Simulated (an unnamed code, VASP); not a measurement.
# Y2C in two plane-wave programs

One calculation is typed for both programs; each brings its own data sets. How far apart do they land? The cell is taken from a series of runs on this material, whose earlier steps may have relaxed, scaled, displaced or heated it; both programs get it as it stands.

Main program and level: unnamed code; plane waves, with VASP 6.6.1 beside it; PBE.

## (1) The structure

The cell holds 3 atoms: 1 C and 2 Y. Its edges and angles: a = 3.549 Å, b = 3.549 Å, c = 28.600 Å, α = 90.0°, β = 90.0°, γ = 120.0°. Vacuum lies along c.

Structure file:

```xyz
3
Lattice="3.5487 0.0000 0.0000 -1.7743 3.0732 0.0000 0.0000 0.0000 28.6000" Properties=species:S:1:pos:R:3
C     0.0000    0.0000   10.0000
Y     0.0000    2.0488   11.3504
Y     1.7743    1.0244    8.6496
```

## (2) VASP: zone-centre phonons, PBE

Second derivatives magnify differences that forces hide, and they need a tight electronic threshold.

Lines of VASP's logs that name or quote its potential files are left out.

The input, INCAR:

```
SYSTEM = Y2C
PREC = Accurate
ENCUT = 600
EDIFF = 1E-08
NELM = 120
ISMEAR = 1
SIGMA = 0.15
LREAL = .FALSE.
ALGO = Normal
GGA = PE
NBANDS = 19
LASPH = .TRUE.
LORBIT = 11
LWAVE = .FALSE.
LCHARG = .FALSE.
ISIF = 2
IBRION = 8
GGA_COMPAT = .FALSE.
NELMDL = -8
KPAR = 2
```

The input, POSCAR:

```
Y2C
1.0
    3.5486746656      0.0000000000      0.0000000000
   -1.7743373328      3.0732424102      0.0000000000
    0.0000000000      0.0000000000     28.6000000000
C Y
1 2
Direct
    0.0000000000      0.0000000000      0.3496503497
    0.3333333333      0.6666666667      0.3968657332
    0.6666666667      0.3333333333      0.3024349662
```

The input, KPOINTS:

```
Automatic mesh
0
Gamma
18 18 1
0 0 0
```

The projector-augmented-wave data sets are C and Y_sv (PBE family, release 64).

The run is started by

```sh
mpirun -np 2 vasp_std
```

Numbers of over 12 decimals in the logs are rounded to 6 here.

The program printed:

```text
[banner, memory and clock lines left out]
running    2 mpi-ranks, on    1 nodes
 distrk:  each k-point on    1 cores,    2 groups
 distr:  one band on    1 cores,    1 groups

 POSCAR found type information on POSCAR C Y
 POSCAR found :  2 types and       3 ions
 LDA part: xc-table for (Slater+PW92), standard interpolation
 POSCAR, INCAR and KPOINTS ok, starting setup
 FFT: planning ... GRIDC
 FFT: planning ... GRID_SOFT
 FFT: planning ... GRID
 WAVECAR not read
 entering main loop
       N       E                     dE             d eps       ncg     rms          rms(c)
DAV:   1     0.143864989254E+03    0.14386E+03   -0.12719E+04  1798   0.116E+03
DAV:   2    -0.956527158835E+01   -0.15343E+03   -0.15060E+03  1953   0.255E+02
DAV:   3    -0.288533967056E+02   -0.19288E+02   -0.19145E+02  2268   0.619E+01
DAV:   4    -0.300897776488E+02   -0.12364E+01   -0.12326E+01  2082   0.167E+01
DAV:   5    -0.301293656627E+02   -0.39588E-01   -0.39571E-01  2185   0.263E+00
DAV:   6    -0.301300524612E+02   -0.68680E-03   -0.68668E-03  2094   0.354E-01
DAV:   7    -0.301300761901E+02   -0.23729E-04   -0.23728E-04  2193   0.606E-02
DAV:   8    -0.301300767183E+02   -0.52819E-06   -0.52825E-06  2246   0.882E-03    0.420E+01
DAV:   9    -0.222106789704E+02    0.79194E+01   -0.55064E+01  1711   0.288E+01    0.305E+01
DAV:  10    -0.219808190371E+02    0.22986E+00   -0.41897E+00  1698   0.893E+00    0.116E+01
DAV:  11    -0.219407163230E+02    0.40103E-01   -0.80931E-01  2235   0.347E+00    0.183E+00
DAV:  12    -0.219362705748E+02    0.44457E-02   -0.14867E-01  1829   0.175E+00    0.946E-01
DAV:  13    -0.219363242861E+02   -0.53711E-04   -0.10131E-02  1809   0.573E-01    0.251E-01
DAV:  14    -0.219370108221E+02   -0.68654E-03   -0.29682E-03  1798   0.410E-01    0.754E-02
[...]
DAV:  21    -0.219378141923E+02   -0.17859E-04   -0.19670E-06  1827   0.357E-03    0.184E-03
DAV:  22    -0.219378267612E+02   -0.12569E-04   -0.23155E-06  1465   0.202E-03    0.912E-04
DAV:  23    -0.219378326594E+02   -0.58982E-05   -0.50882E-07  1603   0.866E-04    0.493E-04
DAV:  24    -0.219378376415E+02   -0.49820E-05   -0.15777E-07  1490   0.845E-04    0.610E-04
DAV:  25    -0.219378407780E+02   -0.31365E-05   -0.13662E-07  1389   0.696E-04    0.197E-04
DAV:  26    -0.219378411050E+02   -0.32702E-06   -0.41398E-09  1430   0.236E-04    0.129E-04
DAV:  27    -0.219378413108E+02   -0.20578E-06   -0.31917E-09  1225   0.145E-04    0.771E-05
DAV:  28    -0.219378413141E+02   -0.33115E-08    0.84498E-10  1257   0.729E-05
   1 F= -.21937841E+02 E0= -.21938694E+02  d E =0.255909E-02
 Linear response reoptimize wavefunctions to high precision
DAV:   1    -0.219378413137E+02    0.36789E-09    0.14825E-09  1183   0.427E-05
DAV:   2    -0.219378413137E+02    0.54570E-11    0.16913E-09   982   0.145E-05
DAV:   3    -0.219378413137E+02    0.21828E-10    0.16980E-09   961   0.846E-06
 Linear response DOF=           4
 Linear response progress:
  Degree of freedom:   1/  4
       N       E                     dE             d eps       ncg     rms          rms(c)
RMM:   1    -0.123737562711E+00   -0.12374E+00   -0.23049E-02  7716   0.146E+00
RMM:   2    -0.116822849082E+00    0.69147E-02   -0.98992E-03  6955   0.337E-01    0.404E-01
RMM:   3    -0.117378955707E+00   -0.55611E-03   -0.17522E-03  6861   0.166E-01    0.222E-01
RMM:   4    -0.118361981759E+00   -0.98303E-03   -0.10587E-03  6483   0.138E-01    0.275E-02
RMM:   5    -0.118254661699E+00    0.10732E-03   -0.23518E-04  7480   0.447E-02    0.107E-02
RMM:   6    -0.118227228344E+00    0.27433E-04   -0.53778E-05  8046   0.175E-02    0.811E-03
RMM:   7    -0.118232100828E+00   -0.48725E-05   -0.66890E-06  7977   0.711E-03    0.429E-03
RMM:   8    -0.118241738362E+00   -0.96375E-05   -0.13870E-06  7922   0.429E-03    0.961E-04
RMM:   9    -0.118243812828E+00   -0.20745E-05   -0.11563E-06  8048   0.199E-03    0.844E-04
RMM:  10    -0.118245859844E+00   -0.20470E-05    0.28743E-07  8491   0.105E-03    0.143E-04
RMM:  11    -0.118245813883E+00    0.45961E-07   -0.71031E-07  8699   0.504E-04    0.941E-05
RMM:  12    -0.118245730787E+00    0.83095E-07   -0.89583E-08  8814   0.261E-04    0.128E-04
RMM:  13    -0.118245835789E+00   -0.10500E-06   -0.14384E-07  8626   0.149E-04    0.496E-05
RMM:  14    -0.118245867502E+00   -0.31713E-07   -0.70490E-08  8683   0.992E-05    0.104E-05
RMM:  15    -0.118245820344E+00    0.47158E-07   -0.50611E-08  8512   0.736E-05    0.201E-05
RMM:  16    -0.118245841978E+00   -0.21634E-07   -0.16942E-08  8323   0.623E-05    0.445E-06
RMM:  17    -0.118245840870E+00    0.11078E-08   -0.18135E-08  8862   0.540E-05    0.104E-06
 first order change of Fermi-energy   0.88088E-02
 force on displaced ion       1 direction 1 :  -6.344   0.000   0.000
 Linear response progress:
  Degree of freedom:   2/  4
       N       E                     dE             d eps       ncg     rms          rms(c)
RMM:   1    -0.137319089531E+00   -0.13732E+00   -0.17283E-02  3173   0.145E+00
RMM:   2    -0.131634582812E+00    0.56845E-02   -0.10318E-02  2723   0.355E-01    0.655E-01
RMM:   3    -0.131542373555E+00    0.92209E-04   -0.26197E-03  2675   0.215E-01    0.290E-01
RMM:   4    -0.132353767614E+00   -0.81139E-03   -0.86021E-04  2858   0.118E-01    0.844E-02
RMM:   5    -0.132432437965E+00   -0.78670E-04   -0.13387E-04  3065   0.450E-02    0.479E-02
RMM:   6    -0.132510072111E+00   -0.77634E-04   -0.11195E-05  3024   0.291E-02    0.356E-02
RMM:   7    -0.132534169640E+00   -0.24098E-04    0.46821E-05  2991   0.147E-02    0.164E-02
RMM:   8    -0.132530550810E+00    0.36188E-05    0.44890E-05  3122   0.742E-03    0.101E-02
RMM:   9    -0.132548396985E+00   -0.17846E-04    0.34290E-05  3253   0.424E-03    0.219E-03
RMM:  10    -0.132553306509E+00   -0.49095E-05    0.31022E-05  3438   0.193E-03    0.829E-04
RMM:  11    -0.132555360758E+00   -0.20542E-05    0.16383E-05  3469   0.102E-03    0.367E-04
RMM:  12    -0.132556369134E+00   -0.10084E-05    0.11189E-05  3625   0.578E-04    0.110E-04
RMM:  13    -0.132557144283E+00   -0.77515E-06    0.63334E-06  3345   0.434E-04    0.181E-04
RMM:  14    -0.132556824708E+00    0.31957E-06    0.43565E-06  3396   0.260E-04    0.575E-05
RMM:  15    -0.132556898427E+00   -0.73719E-07    0.23485E-06  3444   0.175E-04    0.347E-05
RMM:  16    -0.132557037542E+00   -0.13911E-06    0.14864E-06  3541   0.122E-04    0.441E-05
RMM:  17    -0.132557024879E+00    0.12664E-07    0.92291E-07  3497   0.785E-05    0.182E-05
RMM:  18    -0.132557131217E+00   -0.10634E-06    0.56711E-07  3368   0.590E-05    0.622E-06
RMM:  19    -0.132557116899E+00    0.14318E-07    0.39459E-07  3473   0.450E-05    0.620E-06
RMM:  20    -0.132557137632E+00   -0.20734E-07    0.22936E-07  3296   0.381E-05    0.302E-06
RMM:  21    -0.132557149648E+00   -0.12015E-07    0.13137E-07  3477   0.311E-05    0.181E-06
RMM:  22    -0.132557156871E+00   -0.72235E-08    0.39823E-08  3301   0.292E-05    0.772E-07
 first order change of Fermi-energy   0.14138E-01
 force on displaced ion       1 direction 3 :  -0.000   0.000  -2.007
 Linear response progress:
  Degree of freedom:   3/  4
       N       E                     dE             d eps       ncg     rms          rms(c)
RMM:   1    -0.267424790169E+00   -0.26742E+00    0.38537E+00  7324   0.112E+01
RMM:   2    -0.251402966695E+00    0.16022E-01   -0.19000E-01 11322   0.211E+00    0.233E-01
RMM:   3    -0.253086379473E+00   -0.16834E-02   -0.16404E-02 13212   0.623E-01    0.173E-01
RMM:   4    -0.253623059855E+00   -0.53668E-03   -0.30999E-03 15718   0.236E-01    0.116E-01
RMM:   5    -0.253740503187E+00   -0.11744E-03   -0.46367E-04 15536   0.108E-01    0.180E-02
RMM:   6    -0.253690517485E+00    0.49986E-04   -0.13983E-04 16103   0.470E-02    0.107E-02
RMM:   7    -0.253659619030E+00    0.30898E-04   -0.75205E-05 16406   0.232E-02    0.848E-03
RMM:   8    -0.253555035646E+00    0.10458E-03   -0.12114E-04 15578   0.147E-02    0.475E-03
RMM:   9    -0.253581869550E+00   -0.26834E-04   -0.96633E-05 16210   0.834E-03    0.139E-03
RMM:  10    -0.253591827327E+00   -0.99578E-05   -0.72014E-05 16414   0.506E-03    0.147E-03
RMM:  11    -0.253590672686E+00    0.11546E-05   -0.50266E-05 16350   0.307E-03    0.135E-03
RMM:  12    -0.253589695041E+00    0.97764E-06   -0.31960E-05 16274   0.210E-03    0.959E-04
RMM:  13    -0.253588244261E+00    0.14508E-05   -0.20733E-05 14726   0.179E-03    0.465E-04
RMM:  14    -0.253587966571E+00    0.27769E-06   -0.11567E-05 15926   0.118E-03    0.151E-04
[...]
RMM:  26    -0.253589545404E+00    0.11204E-07   -0.23891E-07 15121   0.193E-04    0.284E-05
RMM:  27    -0.253589529334E+00    0.16071E-07   -0.24394E-07 14891   0.185E-04    0.192E-05
RMM:  28    -0.253589521682E+00    0.76514E-08   -0.24477E-07 15046   0.177E-04    0.164E-05
RMM:  29    -0.253589514632E+00    0.70497E-08   -0.25773E-07 14607   0.171E-04    0.137E-05
RMM:  30    -0.253589515626E+00   -0.99368E-09   -0.25231E-07 13102   0.166E-04    0.121E-05
RMM:  31    -0.253589512325E+00    0.33011E-08   -0.30638E-07 13398   0.163E-04    0.121E-05
RMM:  32    -0.253589511314E+00    0.10113E-08   -0.30877E-07 12830   0.160E-04    0.108E-05
RMM:  33    -0.253589511144E+00    0.16942E-09   -0.33488E-07 12589   0.158E-04    0.115E-05
 first order change of Fermi-energy  -0.11264E-04
 force on displaced ion       2 direction 1 :  -4.278   0.000  -0.002
 Linear response progress:
  Degree of freedom:   4/  4
       N       E                     dE             d eps       ncg     rms          rms(c)
RMM:   1    -0.388133349173E+00   -0.38813E+00    0.39711E+00  1630   0.113E+01
RMM:   2    -0.374436219775E+00    0.13697E-01   -0.18999E-01  2555   0.212E+00    0.508E-01
RMM:   3    -0.376784880282E+00   -0.23487E-02   -0.18904E-02  2766   0.684E-01    0.383E-01
RMM:   4    -0.377542971109E+00   -0.75809E-03   -0.44078E-03  3474   0.281E-01    0.298E-01
RMM:   5    -0.377941128031E+00   -0.39816E-03   -0.68198E-04  3422   0.126E-01    0.208E-01
RMM:   6    -0.377807620338E+00    0.13351E-03   -0.26493E-04  3508   0.717E-02    0.438E-02
RMM:   7    -0.377780895988E+00    0.26724E-04   -0.59869E-05  3496   0.332E-02    0.130E-02
RMM:   8    -0.377715930459E+00    0.64966E-04   -0.18696E-05  3593   0.168E-02    0.913E-03
RMM:   9    -0.377662594388E+00    0.53336E-04   -0.71509E-06  3584   0.933E-03    0.289E-03
RMM:  10    -0.377661044595E+00    0.15498E-05   -0.83897E-06  3648   0.513E-03    0.148E-03
RMM:  11    -0.377659487777E+00    0.15568E-05   -0.10906E-05  3678   0.320E-03    0.117E-03
RMM:  12    -0.377658078111E+00    0.14097E-05   -0.99593E-06  3651   0.221E-03    0.525E-04
RMM:  13    -0.377656941308E+00    0.11368E-05   -0.57323E-06  3636   0.156E-03    0.197E-04
RMM:  14    -0.377657835960E+00   -0.89465E-06   -0.60523E-06  3566   0.126E-03    0.177E-04
RMM:  15    -0.377655832297E+00    0.20037E-05   -0.41208E-06  3551   0.102E-03    0.218E-04
RMM:  16    -0.377656032955E+00   -0.20066E-06   -0.29296E-06  3581   0.792E-04    0.109E-04
RMM:  17    -0.377655900116E+00    0.13284E-06   -0.16117E-06  3468   0.703E-04    0.577E-05
RMM:  18    -0.377655855748E+00    0.44368E-07   -0.91861E-07  3614   0.575E-04    0.651E-05
RMM:  19    -0.377655598753E+00    0.25699E-06   -0.57196E-07  3460   0.488E-04    0.446E-05
RMM:  20    -0.377655573149E+00    0.25605E-07   -0.48051E-07  3586   0.429E-04    0.359E-05
RMM:  21    -0.377655582960E+00   -0.98118E-08   -0.38589E-07  3426   0.385E-04    0.315E-05
RMM:  22    -0.377655579477E+00    0.34838E-08   -0.27187E-07  3516   0.341E-04    0.207E-05
RMM:  23    -0.377655630886E+00   -0.51409E-07   -0.89362E-08  3501   0.305E-04    0.140E-05
RMM:  24    -0.377655633456E+00   -0.25704E-08    0.30366E-08  3713   0.271E-04    0.213E-05
 first order change of Fermi-energy   0.71278E-01
 force on displaced ion       2 direction 3 :   0.000  -0.000  -7.355
 Linear response finished
```

From OUTCAR (step 2):

```text
ion  position               nearest neighbor table
   1  0.000  0.000  0.350-   3 2.45   2 2.45   3 2.45   2 2.45   3 2.45   2 2.45
   2  0.333  0.667  0.397-   1 2.45   1 2.45   1 2.45   3 3.39   3 3.39   3 3.39
   3  0.667  0.333  0.302-   1 2.45   1 2.45   1 2.45   2 3.39   2 3.39   2 3.39

  LATTYP: Found a hexagonal cell.
 ALAT       =     3.5486746656
 C/A-ratio  =     8.0593468534

 Subroutine GETGRP returns: Found 12 space group operations
 (whereof  6 operations were pure point group operations)

The static configuration has the point symmetry C_3v.
 The point group associated with its full space group is D_3d.

 Found     37 irreducible k-points:

   k-points           NKPTS =     37   k-points in BZ     NKDIM =     37   number of bands    NBANDS=     19

   dimension x,y,z NGX =    28 NGY =   28 NGZ =  240
   dimension x,y,z NGXF=    56 NGYF=   56 NGZF=  480

   ENCUT  =  600.0 eV  44.10 Ry    6.64 a.u.   7.09  7.09 57.12*2*pi/ulx,y,z

   NELECT =      26.0000    total number of electrons

 k-points in reciprocal lattice and weights: Automatic mesh
   0.00000000  0.00000000  0.00000000       0.003
   0.05555556 -0.00000000  0.00000000       0.019
   0.11111111 -0.00000000  0.00000000       0.019
   0.16666667  0.00000000  0.00000000       0.019
   0.22222222 -0.00000000  0.00000000       0.019
   0.27777778 -0.00000000  0.00000000       0.019
   0.33333333 -0.00000000  0.00000000       0.019
   0.38888889 -0.00000000  0.00000000       0.019
   0.44444444 -0.00000000  0.00000000       0.019
[...]
0.33333333  0.27777778  0.00000000       0.037
   0.33333333  0.33333333  0.00000000       0.006

 average (electrostatic) potential at core
       1 -55.7369       2 -42.4554       3 -42.4554

  Total       -0.0526534     -0.0526534     -0.0293352      0.0000000      0.0000000      0.0000000
  in kB       -0.2704629     -0.2704629     -0.1506852      0.0000000      0.0000000      0.0000000
  external PRESSURE =      -0.2305370 kB  Pullay stress =       0.0000000 kB

  energy-cutoff  :      600.00
  volume of cell :      311.91
      direct lattice vectors                 reciprocal lattice vectors
     3.548674666  0.000000000  0.000000000     0.281795345  0.162694618  0.000000000
    -1.774337333  3.073242410  0.000000000     0.000000000  0.325389236  0.000000000
     0.000000000  0.000000000 28.600000000     0.000000000  0.000000000  0.034965035

 POSITION                                       TOTAL-FORCE (eV/Angst)
 -----------------------------------------------------------------------------------
      0.00000      0.00000     10.00000        -0.000000      0.000000      0.000000
     -0.00000      2.04883     11.35036         0.000000      0.000000     -0.004467
      1.77434      1.02441      8.64964        -0.000000      0.000000      0.004467
 -----------------------------------------------------------------------------------
    total drift:                               -0.000000     -0.000000     -0.000004

 Eigenvectors and eigenvalues of the dynamical matrix
 ----------------------------------------------------

   1 f  =   11.738396 THz    73.754517 2PiTHz  391.550743 cm-1    48.546083 meV
             X         Y         Z           dx          dy          dz
      0.000000  0.000000 10.000000     0.000002    0.967924    0.000000
     -0.000000  2.048828 11.350360    -0.000000   -0.177655    0.000000
      1.774337  1.024414  8.649640    -0.000000   -0.177655    0.000000

   2 f  =   11.738396 THz    73.754517 2PiTHz  391.550743 cm-1    48.546083 meV
             X         Y         Z           dx          dy          dz
      0.000000  0.000000 10.000000     0.967924   -0.000002    0.000000
     -0.000000  2.048828 11.350360    -0.177655    0.000000   -0.000000
      1.774337  1.024414  8.649640    -0.177655    0.000000   -0.000000

   3 f  =    6.610726 THz    41.536413 2PiTHz  220.510068 cm-1    27.339752 meV
             X         Y         Z           dx          dy          dz
      0.000000  0.000000 10.000000     0.000000   -0.000000   -0.966748
     -0.000000  2.048828 11.350360    -0.000000    0.000000    0.180829
      1.774337  1.024414  8.649640     0.000000   -0.000000    0.180829

   4 f  =    6.130422 THz    38.518574 2PiTHz  204.488851 cm-1    25.353375 meV
             X         Y         Z           dx          dy          dz
      0.000000  0.000000 10.000000     0.000000    0.000000    0.000000
     -0.000000  2.048828 11.350360    -0.000000   -0.000000    0.707107
      1.774337  1.024414  8.649640     0.000000    0.000000   -0.707107

   5 f  =    3.849750 THz    24.188693 2PiTHz  128.413839 cm-1    15.921280 meV
             X         Y         Z           dx          dy          dz
      0.000000  0.000000 10.000000     0.000000   -0.000000   -0.000000
     -0.000000  2.048828 11.350360     0.000009    0.707107   -0.000000
      1.774337  1.024414  8.649640    -0.000009   -0.707107   -0.000000

   6 f  =    3.849750 THz    24.188693 2PiTHz  128.413839 cm-1    15.921280 meV
             X         Y         Z           dx          dy          dz
      0.000000  0.000000 10.000000    -0.000000    0.000000   -0.000000
     -0.000000  2.048828 11.350360     0.707107   -0.000009    0.000000
      1.774337  1.024414  8.649640    -0.707107    0.000009   -0.000000

   7 f/i=    0.003661 THz     0.023005 2PiTHz    0.122130 cm-1     0.015142 meV
             X         Y         Z           dx          dy          dz
      0.000000  0.000000 10.000000    -0.251067    0.009386    0.000000
     -0.000000  2.048828 11.350360    -0.683948    0.025569    0.000000
      1.774337  1.024414  8.649640    -0.683948    0.025569    0.000000

   8 f/i=    0.003661 THz     0.023005 2PiTHz    0.122130 cm-1     0.015142 meV
             X         Y         Z           dx          dy          dz
      0.000000  0.000000 10.000000     0.009386    0.251067    0.000000
     -0.000000  2.048828 11.350360     0.025569    0.683948    0.000000
      1.774337  1.024414  8.649640     0.025569    0.683948    0.000000

   9 f/i=    0.028608 THz     0.179749 2PiTHz    0.954261 cm-1     0.118313 meV
             X         Y         Z           dx          dy          dz
      0.000000  0.000000 10.000000    -0.000000   -0.000000    0.255731
     -0.000000  2.048828 11.350360    -0.000000   -0.000000    0.683594
      1.774337  1.024414  8.649640    -0.000000   -0.000000    0.683594

 ELASTIC MODULI CONTR FROM IONIC RELAXATION (kBar)
 Direction    XX          YY          ZZ          XY          YZ          ZX
 --------------------------------------------------------------------------------
 XX         -33.3643    -33.2941    -92.4082      0.0000     -2.0464      0.0000
 YY         -33.2941    -33.3643    -92.4082      0.0000      2.0464      0.0000
 ZZ         -92.4082    -92.4082   -256.2104      0.0000      0.0000      0.0000
 XY           0.0000      0.0000      0.0000     -0.0351     -0.0000     -1.6756
 YZ          -2.0464      2.0464      0.0000     -0.0000   -119.2481     -0.0000
 ZX           0.0000      0.0000      0.0000     -1.6756     -0.0000    -79.9484
 --------------------------------------------------------------------------------
```

[end of part 1 of 2]

[Lines on the potential files, build, host, timing and source positions are cut from VASP's logs without a mark.]

[Logs are printed without paths, hosts, clocks, repeated set-up lines and the standing remarks that a program may print on its own settings, such as how far it seeks lower states.]

[Hosts, paths, dates, database ids (printed as entryN), source tags and the programs' standing remarks are cut or masked in the printed files.]

[VASP runs that did not converge can be left out without a line of their own.]
